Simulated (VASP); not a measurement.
Level of theory: PBE GGA, VASP's PBE PAW potentials (set 64) (plane waves; VASP 6.6.1).

Gaps are without spin-orbit coupling.

```yaml
volume_per_atom: 14.75 Å³/atom
band gap (over mesh and band path): 0.21 eV
smallest direct gap (over mesh and band path): 0.60 eV
hill_bulk_modulus: 160 GPa
hill_shear_modulus: 121 GPa
```

Question: Which relaxed crystal gives these values?
(A) SnO2, P4_2/mnm (136)
(B) KF, Fm-3m (225)
(C) YN, Fm-3m (225)
(D) SiC, P6_3mc (186)

Answer: C, YN, Fm-3m (225)
